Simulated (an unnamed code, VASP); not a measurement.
# C: VASP beside the unnamed code, part 2 of 2

Aim: how closely do two programs agree when they are given the same cell, functional and k mesh? The cell is taken from a series of runs on this material, whose earlier steps may have relaxed, scaled, displaced or heated it; both programs get it as it stands.

VASP 6.6.1 and the unnamed code.

So far: The starting structure; VASP: zone-centre phonons, PBEsol, pair 1.

**3. The unnamed code: zone-centre phonons, PBEsol, pair 1**

Level of this step: the unnamed code beside VASP: Kohn-Sham DFT, plane waves, PBEsol (unnamed code).

The unnamed code runs on its PAW soft_1 files.

The same cell, functional, mesh and smearing now go to the unnamed code, which takes its cutoff from its data sets.

input.yaml reads:

```yaml
crystal:
  lattice:
    - [2.458648963, 0.0, 0.0]
    - [-1.2293244815, 2.1079599363, 0.0]
    - [0.0, 0.0, 23.8]
  atoms:
    - { symbol: C, position: [0.3330665394, 0.6661330788, 0.4201680672] }
    - { symbol: C, position: [0.6669334606, 0.3338669212, 0.4201680672] }
  periodic: [true, true, false]
kpoints:
  mp_grid: { grid: [24, 24, 1] }
hamiltonian:
  xc: pbesol
  pseudopotentials: { kind: paw, paw: { folder: soft_1 }, xc_functional: pbe }
scf:
  occupations: { method: methfessel_paxton, width: 0.2 }
output:
  eigenvalues: true
phonons:
  method: dfpt
```

The run is started by

```sh
dft run input.yaml --threads 4 --pin off --max-ram 16384MiB --backend cpu --events-out ev --progress --plain --runs-dir out
```

Numbers of over 12 decimals in the logs are rounded to 6 here.

What it wrote:

```text
Warning: crystal.symmetry: narrowed to the stabiliser of the run's FFT grids — unitary ops 8 → 4. A phonons.method: dfpt run fills in the rows of the dynamical matrix that it does not solve by its symmetry operations, which is exact only for operations that map its FFT grids onto themselves: filled in by any other, the frequencies could depend on the order in which like atoms are typed, or, by more than the grids' own error, on where the crystal sits among the grids' points. Excluded: 4 operations. The run can therefore solve more perturbations, solve them on more k-points, or both, and cost more. [rest of the remark cut]
Engine: dft, aarch64-unknown-linux-gnu
Pseudopotentials: kind: paw
Pseudopotential: C, paw, valence charge 4, recommended cutoff 420 eV (normal), soft_1/C.paw
Functional definition: PBEsol
  exchange = pbesol_x
  correlation = pbesol_c
Crystal: 2 atoms, lattice volume = 123.349 Å³
Basis set: ecut = 420 eV, 2333 PW (Γ), exchange–correlation on 36×36×320 points (8 copies of the dense FFT grid, shifted against one another)
Bands: 8, of which v1, the nominal top of the filled ones, is band 4 counted from 1 (3 counted from 0)
Symmetry: 8 space group operations
k-points: 157 of 576 (irreducible under 2 space group operations, time reversal used)
Non-local potential: C, projectors of the file, l = 0: 2, l = 1: 2, l = 2: 1
PAW form: soft (Blöchl's): semilocal exchange-correlation on the pseudo side does not see the compensation charge
PAW frozen core: C, regenerated for the run's functional, and the local potential with it (the file was generated under x = pbe(κ = 0.804, μ = 0.219515), c = pbe(β = 0.066725))
PAW one-centre angular grid: C, 110 points (default); XC on 64 Gauss nodes
Initial density: superposition of atomic densities (neutral atoms: chi_scale 0, normalization atom)
Initial wavefunctions: pseudopotential atomic-orbital guess
Functional: x = pbesol(κ = 0.804, μ = 0.123457), c = pbesol(β = 0.046)
SCF iter   1: F=—  HF=-494.586989 eV  |F-HF|=—  |Δ(HF+E_count)|=         —  Δρ=4.93e-2  dr2=2.71e0  ethr=3.10e-3  ⟨swp⟩=8.3  Hψ=13202  notcnv=0
preconditioner: auto → LDOS  [metal: Δε(μ)=0.116 eV  Ē_g=18.828 eV  σ=0.200 eV  W_gap=0.47  n_scr=12 (ndim 8)  ℏωp=9.5 eV  f_vac=0.800  D(μ)=0.05/eV (n_scr^D=2)  β→1.0]
SCF iter   2: F=—  HF=-493.626828 eV  |F-HF|=—  |Δ(HF+E_count)|=   9.60e-1  S|Δr|=    0.00e0  Δρ=1.94e-2  dr2=5.48e-1  ethr=3.10e-3  ⟨swp⟩=4.2  Hψ=5186  notcnv=0
SCF iter   3: F=—  HF=-493.373307 eV  |F-HF|=—  |Δ(HF+E_count)|=   2.54e-1  S|Δr|=    0.00e0  Δρ=1.08e-3  dr2=1.46e-3  ethr=3.10e-3  ⟨swp⟩=3.3  Hψ=4276  notcnv=0
SCF iter   4: F=—  HF=-493.372064 eV  |F-HF|=—  |Δ(HF+E_count)|=   1.24e-3  S|Δr|=    0.00e0  Δρ=1.09e-4  dr2=8.64e-6  ethr=1.82e-5  ⟨swp⟩=3.5  Hψ=2862  notcnv=0
SCF iter   5: F=—  HF=-493.372068 eV  |F-HF|=—  |Δ(HF+E_count)|=   4.58e-6  S|Δr|=    0.00e0  Δρ=1.48e-5  dr2=3.22e-7  ethr=1.08e-7  ⟨swp⟩=3.2  Hψ=2235  notcnv=0
SCF iter   6: F=—  HF=-493.372068 eV  |F-HF|=—  |Δ(HF+E_count)|=   3.06e-7  S|Δr|=    0.00e0  Δρ=1.21e-6  dr2=1.11e-9  ethr=4.02e-9  ⟨swp⟩=2.8  Hψ=2199  notcnv=0
SCF iter   7: F=—  HF=-493.372068 eV  |F-HF|=—  |Δ(HF+E_count)|=   2.23e-9  S|Δr|=    0.00e0  Δρ=2.16e-7  dr2=3.50e-11  ethr=1.39e-11  ⟨swp⟩=3.4  Hψ=2544  notcnv=0
SCF iter   8: F=-493.372068 eV  HF=-493.372068 eV  |F-HF|=2.39e-12  |Δ(HF+E_count)|=  1.62e-10  S|Δr|=    0.00e0  Δρ=3.82e-8  dr2=2.27e-12  ethr=1.00e-12  ⟨swp⟩=13.1  Hψ=12903  notcnv=0
SCF 1 converged in 8 iterations: F = -493.372068 eV  dr2 = 2.27e-12
  greatest PAW one-centre occupation: 0.676 electrons in one spin orbital (limit 2), on the C atom at site 1 (counted from 0), in its partial waves of l = 0
DFPT response loops at Γ: preconditioner auto → none (partly filled bands, converged f_vac=0.822); β = 0.50; Broyden in place of MSR1
SCF converged after 8 iterations
Stability not checked: this state was not tested for a lower state beside it, because cold or Methfessel-Paxton smearing, or corrected tetrahedra, fill the levels in a way that the test cannot read (fill_not_monotonic; see scf.lower_state_search)
Free energy (F): -493.372068 eV
Harris-Foulkes:  -493.372068 eV  (|F-HF|=2.39e-12)
Internal energy: -493.371750 eV  (E = F + TS)
E sigma→0 (E₀):  -493.371989 eV
Entropy (-TS):   -0.000317 eV (-0.159 meV/atom)
Fermi energy:    -4.262472 eV
Step filling:    the computed levels leave a gap of 0.1029 eV = 0.5 smearing widths at the electron count; against every level under it full and every level over it empty, smearing changes F+E_penalty+E_count by -0.111 meV and its σ→0 estimate by -0.032 meV
--- Per-component energies (eV) ---
  E_band       = -107.859970
  E_kinetic    = 177.828129
  E_local      = -6227.292449  (includes V_loc(G=0)·N_el)
  E_nonlocal   = 47.269632
  E_hartree    = 3012.878357
  E_xc         = -93.327272
  E_vxc        = -115.365616  (∫ρ·V_xc dr)
  E_paw        = -192.541235  (= ΣΔE_a)
  E_vpaw       = -16.056457  (= ΣTr[D̂ρ^β])
  E_aug_tail   = 0.000029  (compensation charges beyond the density's cutoff)
  E_ewald      = 2781.770857
  E_core_change = 0.042201  (= ΣΔE_core)
  E_smearing   = -0.000317  (= −TS)
  E_closure    = 0.000000  (closes the sum)
  Σ components = -493.372068   (vs F -493.372068, Δ=0.00e0)
--- Band table (eV; the first three rows and the last of 157) ---
  k-point 0: bands = ["-23.9430", "-12.0781", "-7.3120", "-7.2003", "-0.9309 (-0.9312°)", "-0.1532 (-0.1727°)", "0.4931", "0.7687"]
  k-point 1: bands = ["-23.9009", "-12.0273", "-7.4069", "-7.3682", "-0.8739 (-0.8742°)", "-0.0952 (-0.1146°)", "0.5516", "0.8269"]
  k-point 2: bands = ["-23.7749", "-11.8754", "-7.8480", "-7.6717", "-0.7028 (-0.7031°)", "0.0789 (0.0598°)", "0.7268", "1.0016"]
  k-point 156: bands = ["-19.6395", "-14.7469", "-13.3664", "-7.1198", "-1.3603", "5.0475 (5.0474°)", "5.7326", "6.6693"]
  ° read free of the cell's end (the report's vacuum.weakly_bound_levels)
--- Phonons (Γ-DFPT): 3 representative perturbations + reference, on 157 of 576 k-points (Σ response iterations 14) ---
  ASR residual: 5.067e-5 → 0.000e0 eV/Å²; symmetrization residual: 1.798e-7 eV/Å²
  The last average, over the group as it would stand without the narrowing to the FFT grids, took up to 7.105e-15 eV/Å² of the zone centre's force constants
  ASR residual per site (eV/Å²): 5.07e-5 5.07e-5
  Γ frequencies (cm⁻¹): 0.00 0.00 0.00 876.30 1577.32 1594.37
  non-analytic LO–TO correction: not included (Born effective charges unavailable; polar crystals: no LO–TO splitting at Γ)
```

Elapsed: 17 s, on 4 threads of Arm Neoverse V1, shared host; peak memory 0.7 GiB.

**4. Differences**

Known differences besides the potentials themselves: the unnamed code cuts the interaction across the vacuum, VASP repeats the sheet without a dipole correction; the cutoff is 420 eV in the unnamed code and 600 eV in VASP; the unnamed code makes its cores anew for this functional, VASP keeps those of its PBE data sets. Total energies have different zeros and are not compared.

Compared:

| quantity | unnamed code | VASP | difference |
| --- | --- | --- | --- |
| optical mode 1 (cm⁻¹) | 876.3 | 874.0 | +0.27 % |
| optical mode 2 (cm⁻¹) | 1577.3 | 1580.4 | -0.19 % |
| optical mode 3 (cm⁻¹) | 1594.4 | 1596.2 | -0.12 % |

Modes are paired by rising frequency, not by their patterns, so a pair may set unlike modes beside each other; they are those without the splitting of longitudinal modes. Where the cell holds vacuum, a pressure given here is an average over it and none of the material.

**5. The unnamed code: zone-centre phonons, PBEsol, pair 2**

Second derivatives magnify differences that forces hide, and they need a tight electronic threshold.

The cell is taken from a series of runs on this material, whose earlier steps may have relaxed, scaled, displaced or heated it; both programs get it as it stands.

input.yaml, the sections that differ from step 3:

```yaml
crystal:
  lattice:
    - [2.4832354526, 0.0, 0.0]
    - [-1.2416177263, 2.1292524609, 0.0]
    - [0.0, 0.0, 23.8]
  atoms:
    - { symbol: C, position: [0.3331092996, 0.6662185992, 0.4201680672] }
    - { symbol: C, position: [0.6668907004, 0.3337814008, 0.4201680672] }
  periodic: [true, true, false]
# kpoints, hamiltonian, scf, output, phonons: as in step 3
```

What it wrote:

```text
[...]
Crystal: 2 atoms, lattice volume = 125.841 Å³
Basis set: ecut = 420 eV, 2365 PW (Γ), exchange–correlation on 36×36×320 points (8 copies of the dense FFT grid, shifted against one another)
Bands: 8, of which v1, the nominal top of the filled ones, is band 4 counted from 1 (3 counted from 0)
Symmetry: 8 space group operations
[...]
Entropy (-TS):   -0.000316 eV (-0.158 meV/atom)
Fermi energy:    -4.348121 eV
[...]
--- Band table (eV; the first three rows and the last of 157) ---
[...]
° read free of the cell's end (the report's vacuum.weakly_bound_levels)
[...]
ASR residual: 4.751e-5 → 0.000e0 eV/Å²; symmetrization residual: 3.926e-8 eV/Å²
[...]
ASR residual per site (eV/Å²): 4.75e-5 4.75e-5
  Γ frequencies (cm⁻¹): 0.00 0.00 0.00 878.38 1517.97 1535.98
[...]
[key lines of the parts left out:]
SCF converged after 8 iterations
Free energy (F): -493.372264 eV
```

It took 17 s on 4 threads of Arm Neoverse V1, shared host; peak memory 0.71 GiB.

**6. VASP: zone-centre phonons, PBEsol, pair 2**

The same cell, functional, mesh and smearing now go to VASP, with its own data sets.

INCAR reads:

```
SYSTEM = C
PREC = Accurate
ENCUT = 600
EDIFF = 1E-08
NELM = 120
ISMEAR = 1
SIGMA = 0.2
LREAL = .FALSE.
ALGO = Normal
GGA = PS
NBANDS = 10
LORBIT = 11
LWAVE = .FALSE.
LCHARG = .FALSE.
ISIF = 2
IBRION = 8
LASPH = .TRUE.
GGA_COMPAT = .FALSE.
EFERMI = MIDGAP
NELMDL = -8
KPAR = 2
```

POSCAR reads:

```
C
1.0
    2.4832354526      0.0000000000      0.0000000000
   -1.2416177263      2.1292524609      0.0000000000
    0.0000000000      0.0000000000     23.8000000000
C
2
Direct
    0.3331092996      0.6662185992      0.4201680672
    0.6668907004      0.3337814008      0.4201680672
```

KPOINTS reads:

```
Automatic mesh
0
Gamma
24 24 1
0 0 0
```

Potentials, in the order of the species: C (PBE family, release 64).

The run is started by

```sh
mpirun -np 2 vasp_std
```

What it wrote:

```text
[banner, memory and clock lines left out]
running    2 mpi-ranks, on    1 nodes
[...]
[... a notice as in an earlier step ...]

 LDA part: xc-table for (Slater+PW92), standard interpolation
 POSCAR, INCAR and KPOINTS ok, starting setup
[...]
entering main loop
       N       E                     dE             d eps       ncg     rms          rms(c)
DAV:   1     0.651656976003E+02    0.65166E+02   -0.33720E+03  3148   0.636E+02
DAV:   2    -0.141067303654E+02   -0.79272E+02   -0.65226E+02  4438   0.121E+02
DAV:   3    -0.204513071884E+02   -0.63446E+01   -0.62813E+01  4620   0.486E+01
DAV:   4    -0.205135328408E+02   -0.62226E-01   -0.62202E-01  5032   0.515E+00
[...]
DAV:  23    -0.192835195078E+02   -0.11592E-06   -0.58576E-10  4110   0.123E-04    0.273E-05
DAV:  24    -0.192835195575E+02   -0.49675E-07   -0.42666E-10  3526   0.880E-05    0.979E-06
DAV:  25    -0.192835195627E+02   -0.52445E-08   -0.17113E-11  4100   0.234E-05
   1 F= -.19283520E+02 E0= -.19283414E+02  d E =-.315317E-03
[...]
RMM:  13    -0.118337031267E+00   -0.48643E-07   -0.92036E-08  7112   0.596E-05    0.329E-06
RMM:  14    -0.118337058716E+00   -0.27449E-07    0.21843E-08  7119   0.580E-05    0.108E-06
RMM:  15    -0.118337059608E+00   -0.89139E-09    0.40367E-08  7105   0.540E-05    0.133E-06
 first order change of Fermi-energy   0.44747E-01
 force on displaced ion       1 direction 2 :   0.000 -52.295   0.000
 Linear response progress:
  Degree of freedom:   3/  3
       N       E                     dE             d eps       ncg     rms          rms(c)
RMM:   1    -0.148493277942E+00   -0.14849E+00    0.58954E-02  5628   0.204E+00
RMM:   2    -0.148912902240E+00   -0.41962E-03   -0.22084E-03  5546   0.311E-01    0.182E-01
RMM:   3    -0.148721265946E+00    0.19164E-03   -0.64335E-04  6010   0.159E-01    0.945E-02
RMM:   4    -0.148940670379E+00   -0.21940E-03   -0.32934E-04  5860   0.112E-01    0.170E-02
[...]
RMM:  11    -0.148778758362E+00   -0.41931E-07   -0.33680E-09  7198   0.235E-04    0.255E-05
RMM:  12    -0.148778773062E+00   -0.14700E-07   -0.19434E-09  7146   0.214E-04    0.971E-06
RMM:  13    -0.148778779269E+00   -0.62072E-08   -0.84808E-09  7210   0.120E-04    0.468E-06
 first order change of Fermi-energy   0.37701E-04
 force on displaced ion       1 direction 3 :  -0.000   0.000 -16.952
 Linear response finished
```

OUTCAR, selected parts (step 6):

```text
  Total       -1.0709647     -0.1535101     -0.0354231      0.0000000      0.0000000      0.0000000
  in kB      -13.6352690     -1.9544546     -0.4509987      0.0000000      0.0000000      0.0000000
  external PRESSURE =      -5.3469075 kB  Pullay stress =       0.0000000 kB

 POSITION                                       TOTAL-FORCE (eV/Angst)
 -----------------------------------------------------------------------------------
     -0.00000      1.41855     10.00000        -0.000000     -0.002417     -0.000000
      1.24162      0.71070     10.00000         0.000000      0.002417      0.000000
 -----------------------------------------------------------------------------------
    total drift:                                0.000000     -0.000000      0.000002

[... 1 part as in an earlier step ...]

[... 1 further part left out ...]
```

**7. Differences**

Compared:

| quantity | unnamed code | VASP | difference |
| --- | --- | --- | --- |
| optical mode 1 (cm⁻¹) | 878.4 | 876.1 | +0.26 % |
| optical mode 2 (cm⁻¹) | 1518.0 | 1522.0 | -0.27 % |
| optical mode 3 (cm⁻¹) | 1536.0 | 1538.8 | -0.18 % |

Modes are paired by rising frequency, not by their patterns, so a pair may set unlike modes beside each other; they are those without the splitting of longitudinal modes. Where the cell holds vacuum, a pressure given here is an average over it and none of the material.

**8. VASP: zone-centre phonons, PBEsol, pair 3**

Second derivatives magnify differences that forces hide, and they need a tight electronic threshold.

INCAR is that of step 6.

POSCAR reads:

```
C
1.0
    2.4586489630      0.0000000000      0.0000000000
   -1.2293244815      2.1505449855      0.0000000000
    0.0000000000      0.0000000000     23.8000000000
C
2
Direct
    0.3335472015      0.6670944030      0.4201680672
    0.6664527986      0.3329055972      0.4201680672
```

KPOINTS is that of step 6.

The run is started by

```sh
mpirun -np 2 vasp_std
```

What it wrote:

```text
[... set-up lines as in an earlier step ...]
 entering main loop
       N       E                     dE             d eps       ncg     rms          rms(c)
DAV:   1     0.634551372444E+02    0.63455E+02   -0.33835E+03  3148   0.635E+02
DAV:   2    -0.142388351969E+02   -0.77694E+02   -0.63885E+02  4434   0.121E+02
DAV:   3    -0.204437720405E+02   -0.62049E+01   -0.60552E+01  4624   0.483E+01
DAV:   4    -0.205129682585E+02   -0.69196E-01   -0.69081E-01  4884   0.515E+00
[...]
DAV:  23    -0.192835094617E+02   -0.12441E-06   -0.60172E-10  4130   0.129E-04    0.378E-05
DAV:  24    -0.192835095252E+02   -0.63455E-07   -0.58459E-10  3496   0.998E-05    0.101E-05
DAV:  25    -0.192835095298E+02   -0.46318E-08   -0.16603E-11  4158   0.219E-05
   1 F= -.19283510E+02 E0= -.19283404E+02  d E =-.315692E-03
 Linear response reoptimize wavefunctions to high precision
DAV:   1    -0.192835095327E+02   -0.29161E-08   -0.63211E-12  3268   0.251E-05
DAV:   2    -0.192835095327E+02   -0.38654E-11    0.43132E-12  4860   0.999E-07
 Linear response DOF=           3
 Linear response progress:
[...]
RMM:  12    -0.118104872402E+00   -0.71204E-07   -0.20190E-08  7042   0.595E-05    0.497E-06
RMM:  13    -0.118104846048E+00    0.26354E-07    0.62840E-08  7078   0.581E-05    0.161E-06
RMM:  14    -0.118104851433E+00   -0.53851E-08    0.56028E-08  7093   0.523E-05    0.117E-06
 first order change of Fermi-energy  -0.44874E-01
 force on displaced ion       1 direction 2 :  -0.000 -51.291   0.000
 Linear response progress:
  Degree of freedom:   3/  3
       N       E                     dE             d eps       ncg     rms          rms(c)
RMM:   1    -0.148494851630E+00   -0.14849E+00    0.58939E-02  5653   0.204E+00
RMM:   2    -0.148913093591E+00   -0.41824E-03   -0.22040E-03  5545   0.311E-01    0.182E-01
RMM:   3    -0.148721512330E+00    0.19158E-03   -0.64319E-04  5989   0.159E-01    0.945E-02
RMM:   4    -0.148940766331E+00   -0.21925E-03   -0.32888E-04  5877   0.112E-01    0.170E-02
[...]
RMM:  11    -0.148778954540E+00   -0.53386E-07   -0.14376E-08  7194   0.248E-04    0.257E-05
RMM:  12    -0.148778966500E+00   -0.11960E-07   -0.92300E-09  7141   0.228E-04    0.967E-06
RMM:  13    -0.148778972247E+00   -0.57468E-08    0.39141E-08  7198   0.134E-04    0.452E-06
 first order change of Fermi-energy   0.49004E-04
 force on displaced ion       1 direction 3 :  -0.000  -0.000 -16.952
 Linear response finished
```

From OUTCAR (step 8):

```text
  Total       -0.1508983     -1.0735412     -0.0354269      0.0000000      0.0000000      0.0000000
  in kB       -1.9212019    -13.6680730     -0.4510467      0.0000000      0.0000000      0.0000000
  external PRESSURE =      -5.3467739 kB  Pullay stress =       0.0000000 kB

 POSITION                                       TOTAL-FORCE (eV/Angst)
 -----------------------------------------------------------------------------------
     -0.00000      1.43462     10.00000         0.000000      0.002493      0.000000
      1.22932      0.71593     10.00000         0.000000     -0.002493      0.000000
 -----------------------------------------------------------------------------------
    total drift:                                0.000000     -0.000000      0.000002

[... 1 part as in an earlier step ...]

[... 1 further part left out ...]
```

**9. The unnamed code: zone-centre phonons, PBEsol, pair 3**

The same cell, functional, mesh and smearing now go to the unnamed code, which takes its cutoff from its data sets.

The cell is taken from a series of runs on this material, whose earlier steps may have relaxed, scaled, displaced or heated it; both programs get it as it stands.

input.yaml, the sections that differ from step 5:

```yaml
crystal:
  lattice:
    - [2.458648963, 0.0, 0.0]
    - [-1.2293244815, 2.1505449855, 0.0]
    - [0.0, 0.0, 23.8]
  atoms:
    - { symbol: C, position: [0.3335472015, 0.6670944029, 0.4201680672] }
    - { symbol: C, position: [0.6664527985, 0.3329055971, 0.4201680672] }
  periodic: [true, true, false]
# kpoints, hamiltonian, scf, output, phonons: as in step 5
```

The run is started by

```sh
dft run input.yaml --threads 4 --pin off --max-ram 16384MiB --backend cpu --events-out ev --progress --plain --runs-dir out
```

What it wrote:

```text
[...]
Crystal: 2 atoms, lattice volume = 125.841 Å³
Basis set: ecut = 420 eV, 2365 PW (Γ), exchange–correlation on 36×36×320 points (8 copies of the dense FFT grid, shifted against one another)
Bands: 8, of which v1, the nominal top of the filled ones, is band 4 counted from 1 (3 counted from 0)
Symmetry: 8 space group operations
[...]
Entropy (-TS):   -0.000316 eV (-0.158 meV/atom)
Fermi energy:    -4.348119 eV
[...]
--- Band table (eV; the first three rows and the last of 157) ---
[...]
° read free of the cell's end (the report's vacuum.weakly_bound_levels)
[...]
ASR residual: 7.031e-5 → 0.000e0 eV/Å²; symmetrization residual: 4.373e-7 eV/Å²
[...]
ASR residual per site (eV/Å²): 7.03e-5 7.03e-5
  Γ frequencies (cm⁻¹): 0.00 0.00 0.00 878.39 1520.85 1533.13
[...]
[key lines of the parts left out:]
SCF converged after 8 iterations
Free energy (F): -493.372253 eV
```

The job ended after 16 s (4 threads of Arm Neoverse V1, shared host; peak memory 0.71 GiB).

**10. Comparison**

Compared:

| quantity | unnamed code | VASP | difference |
| --- | --- | --- | --- |
| optical mode 1 (cm⁻¹) | 878.4 | 876.1 | +0.26 % |
| optical mode 2 (cm⁻¹) | 1520.8 | 1524.0 | -0.20 % |
| optical mode 3 (cm⁻¹) | 1533.1 | 1536.9 | -0.25 % |

Modes are paired by rising frequency, not by their patterns, so a pair may set unlike modes beside each other; they are those without the splitting of longitudinal modes. Where the cell holds vacuum, a pressure given here is an average over it and none of the material.

**11. Summary of results**

* r.m.s. difference of the optical zone-centre modes, each program's sorted by frequency (zone-centre phonons, PBEsol, pair 1): 2.5 cm⁻¹
* r.m.s. difference of the optical zone-centre modes, each program's sorted by frequency (zone-centre phonons, PBEsol, pair 2): 3.1 cm⁻¹
* r.m.s. difference of the optical zone-centre modes, each program's sorted by frequency (zone-centre phonons, PBEsol, pair 3): 3.1 cm⁻¹

In words: The r.m.s. difference of the optical zone-centre modes, each program's sorted by frequency is 2.5 cm⁻¹ (zone-centre phonons, PBEsol, pair 1). 1 further pair of this series is not shown here. Such differences can come from data sets, numerical settings and the points named under the comparisons, not from the functional's error against experiment.

[Lines on the potential files, build, host, timing and source positions are cut from VASP's logs without a mark.]

[Logs are printed without paths, hosts, clocks, repeated set-up lines and the standing remarks that a program may print on its own settings, such as how far it seeks lower states.]

[Hosts, paths, dates, database ids (printed as entryN), source tags and the programs' standing remarks are cut or masked in the printed files.]

[VASP runs that did not converge can be left out without a line of their own.]
